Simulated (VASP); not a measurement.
Method: PBEsol GGA, VASP's PBE PAW potentials (set 64) (plane waves; VASP).

Gaps are without spin-orbit coupling.

Question: Order these relaxed crystals by band gap, smallest first: MgO, P6_3/mmc (194); ZnCdSeS, P3m1 (156); K2PtC2, P-3m1 (164); AlN, F-43m (216).

Answer: ZnCdSeS, P3m1 (156) (0.58 eV), K2PtC2, P-3m1 (164) (0.92 eV), AlN, F-43m (216) (3.18 eV), MgO, P6_3/mmc (194) (3.28 eV)
